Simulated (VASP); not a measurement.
VASP input:

**KPOINTS**
```
Automatic mesh
0
Gamma
5 5 5
0 0 0
```

INCAR:
```
SYSTEM = CeO2
PREC = Accurate
ENCUT = 520
EDIFF = 1E-6
NELM = 100
ALGO = Normal
LREAL = .FALSE.
LASPH = .TRUE.
ISMEAR = 0
SIGMA = 0.05
GGA = PE
LMAXMIX = 6
LWAVE = .FALSE.
LCHARG = .FALSE.
ISIF = 2
IBRION = 2
NSW = 40
EDIFFG = 0.01
```

File POSCAR:
```
CeO2
1
    0.0000000000     2.7591000000     2.7591000000
    2.7591000000     0.0000000000     2.7591000000
    2.7591000000     2.7591000000     0.0000000000
Ce O
1 2
Direct
 -0.0126852959   0.0126852959   0.0308071473
  0.2500000000   0.2500000000   0.2500000000
  0.7500000000   0.7500000000   0.7500000000
```

POTCAR, in this order: Ce O (PBE.64 set). Program: vasp_std.

Problem. What happens when VASP runs on this input?

Solution. There is a fault: EDIFFG is positive, so the stop tests the energy change and not the forces. The run ends without an error. Against the sound run, the energy per atom (σ→0) hardly moves; the pressure is nearly the same; the largest force increases by 0.041 eV/Å; the band gap stays essentially unchanged.

**standard output**
```
...
 LDA part: xc-table for (Slater+PW92), standard interpolation
 POSCAR, INCAR and KPOINTS ok, starting setup
 WAVECAR not read
 entering main loop
       N       E                     dE             d eps       ncg     rms          rms(c)
DAV:   1     0.227509556311E+03    0.22751E+03   -0.11657E+04  1256   0.196E+03
DAV:   2     0.238544430026E+01   -0.22512E+03   -0.21506E+03  1968   0.310E+02
DAV:   3    -0.302849186142E+02   -0.32670E+02   -0.28822E+02  1544   0.148E+02
DAV:   4    -0.317312202631E+02   -0.14463E+01   -0.14461E+01  2008   0.318E+01
DAV:   5    -0.317984352034E+02   -0.67215E-01   -0.67211E-01  2064   0.615E+00    0.277E+01
DAV:   6    -0.305523714038E+02    0.12461E+01   -0.10611E+02  1920   0.593E+01    0.321E+01
DAV:   7    -0.284293346315E+02    0.21230E+01   -0.23876E+02  2008   0.138E+02    0.196E+01
DAV:   8    -0.278504168559E+02    0.57892E+00   -0.44414E+00  1568   0.228E+01    0.137E+01
DAV:   9    -0.263313784440E+02    0.15190E+01   -0.63845E+00  1920   0.210E+01    0.248E+00
DAV:  10    -0.262586407632E+02    0.72738E-01   -0.27262E-01  2104   0.483E+00    0.175E+00
DAV:  11    -0.262211782060E+02    0.37463E-01   -0.57723E-02  1904   0.223E+00    0.140E+00
DAV:  12    -0.261669210707E+02    0.54257E-01   -0.33272E-01  1920   0.563E+00    0.429E-01
DAV:  13    -0.261695183417E+02   -0.25973E-02   -0.25532E-02  2024   0.121E+00    0.432E-01
DAV:  14    -0.261691393512E+02    0.37899E-03   -0.26582E-02  2008   0.138E+00    0.275E-01
DAV:  15    -0.261691319567E+02    0.73945E-05   -0.15170E-02  1928   0.111E+00    0.251E-01
DAV:  16    -0.261687267429E+02    0.40521E-03   -0.53658E-03  1736   0.694E-01    0.344E-02
DAV:  17    -0.261687340971E+02   -0.73542E-05   -0.64776E-04  2104   0.251E-01    0.419E-02
DAV:  18    -0.261687198396E+02    0.14258E-04   -0.52845E-05  1832   0.730E-02    0.161E-02
DAV:  19    -0.261687182044E+02    0.16352E-05   -0.62573E-06  1568   0.223E-02    0.841E-03
DAV:  20    -0.261687164561E+02    0.17483E-05   -0.12776E-05  1520   0.333E-02    0.307E-03
DAV:  21    -0.261687163968E+02    0.59314E-07   -0.26427E-07   952   0.529E-03
   1 F= -.26168716E+02 E0= -.26168716E+02  d E =-.261687E+02
 curvature:   0.00 expect dE= 0.000E+00 dE for cont linesearch  0.000E+00
 trial: gam= 0.00000 g(F)=  0.347E-01 g(S)=  0.000E+00 ort = 0.000E+00 (trialstep = 0.100E+01)
 search vector abs. value=  0.347E-01
 bond charge predicted
       N       E                     dE             d eps       ncg     rms          rms(c)
DAV:   1    -0.261614374207E+02    0.72790E-02   -0.77148E+00  1248   0.233E+01    0.608E-01
DAV:   2    -0.261961119665E+02   -0.34675E-01   -0.36444E-01  2264   0.571E+00    0.703E-01
DAV:   3    -0.261970803672E+02   -0.96840E-03   -0.20298E-02  1968   0.993E-01    0.464E-01
DAV:   4    -0.261970798565E+02    0.51073E-06   -0.69106E-03  2176   0.682E-01    0.505E-01
DAV:   5    -0.261963921003E+02    0.68776E-03   -0.32216E-03  1936   0.528E-01    0.125E-01
DAV:   6    -0.261964114109E+02   -0.19311E-04   -0.32336E-04  1568   0.150E-01    0.327E-02
DAV:   7    -0.261964133897E+02   -0.19788E-05   -0.34798E-05  2200   0.560E-02    0.159E-02
DAV:   8    -0.261964123659E+02    0.10238E-05   -0.11031E-05  1848   0.275E-02    0.571E-03
DAV:   9    -0.261964124012E+02   -0.35382E-07   -0.14051E-06  1032   0.108E-02
   2 F= -.26196412E+02 E0= -.26196412E+02  d E =-.276960E-01
 trial-energy change:   -0.027696  1 .order   -0.027784   -0.034679   -0.020888
 step:   2.6877(harm=  2.5147)  dis= 0.04133  next Energy=   -26.213618 (dE=-0.449E-01)
 bond charge predicted
       N       E                     dE             d eps       ncg     rms          rms(c)
DAV:   1    -0.261317270995E+02    0.64685E-01   -0.22176E+01  1424   0.403E+01    0.103E+00
DAV:   2    -0.262100893404E+02   -0.78362E-01   -0.82355E-01  2000   0.817E+00    0.773E-01
DAV:   3    -0.262142071192E+02   -0.41178E-02   -0.59914E-02  2136   0.146E+00    0.606E-01
DAV:   4    -0.262131502450E+02    0.10569E-02   -0.57255E-03  1952   0.615E-01    0.329E-01
DAV:   5    -0.262130114183E+02    0.13883E-03   -0.63136E-03  1944   0.702E-01    0.247E-01
DAV:   6    -0.262127482640E+02    0.26315E-03   -0.28946E-03  1928   0.463E-01    0.539E-02
DAV:   7    -0.262127559322E+02   -0.76683E-05   -0.69051E-05  1560   0.734E-02    0.213E-02
DAV:   8    -0.262127570399E+02   -0.11077E-05   -0.38677E-05  2392   0.463E-02    0.510E-03
DAV:   9    -0.262127571511E+02   -0.11116E-06   -0.66917E-06  1584   0.201E-02
   3 F= -.26212757E+02 E0= -.26212757E+02  d E =-.440408E-01
 curvature:  -1.24 expect dE=-0.323E-03 dE for cont linesearch -0.568E-04
 trial: gam= 0.00000 g(F)=  0.260E-03 g(S)=  0.000E+00 ort =-0.126E-02 (trialstep = 0.134E+01)
 search vector abs. value=  0.260E-03
 reached required accuracy - stopping structural energy minimisation
```

### OUTCAR
```
------------------------ aborting loop because EDIFF is reached ----------------------------------------
  FORCE on cell =-STRESS in cart. coord.  units (eV):
  Direction    XX          YY          ZZ          XY          YZ          ZX
  --------------------------------------------------------------------------------------
  Total       -1.2734388     -1.2734248     -1.2718858     -0.0003896      0.0000000      0.0000000
  in kB      -48.5686831    -48.5681516    -48.5094526     -0.0148589      0.0000000      0.0000000
  external PRESSURE =     -48.5487624 kB  Pullay stress =       0.0000000 kB
  volume of cell :       42.01
      direct lattice vectors                 reciprocal lattice vectors
     0.000000000  2.759100000  2.759100000    -0.181218513  0.181218513  0.181218513
     2.759100000  0.000000000  2.759100000     0.181218513 -0.181218513  0.181218513
     2.759100000  2.759100000  0.000000000     0.181218513  0.181218513 -0.181218513
 POSITION                                       TOTAL-FORCE (eV/Angst)
 -----------------------------------------------------------------------------------
      0.03735      2.77461      2.75910         0.019698      0.008458      0.000000
      1.42088      1.39679      1.38476        -0.009849     -0.004229     -0.048514
      4.17998      4.15589      4.13344        -0.009849     -0.004229      0.048514
 -----------------------------------------------------------------------------------
    total drift:                               -0.000950     -0.000430     -0.000001
  FREE ENERGIE OF THE ION-ELECTRON SYSTEM (eV)
  ---------------------------------------------------
  free  energy   TOTEN  =       -26.2127571511 eV

  energy  without entropy=      -26.2127571511  energy(sigma->0) =      -26.21275715

 reached required accuracy - stopping structural energy minimisation
```
(Selected blocks of OUTCAR.)

To mend it, set EDIFFG = -0.01.

The mended run (PBE GGA, plane waves, VASP's PBE PAW potentials (set 64)) converges, and its OSZICAR ends with
```
   7 F= -.26213051E+02 E0= -.26213051E+02  d E =-.241641E-03
```

The compound is CeO2 in the fluorite structure. In the starting cell atoms are displaced from their ideal sites. The run is not spin-polarised, so no magnetic state was tried.
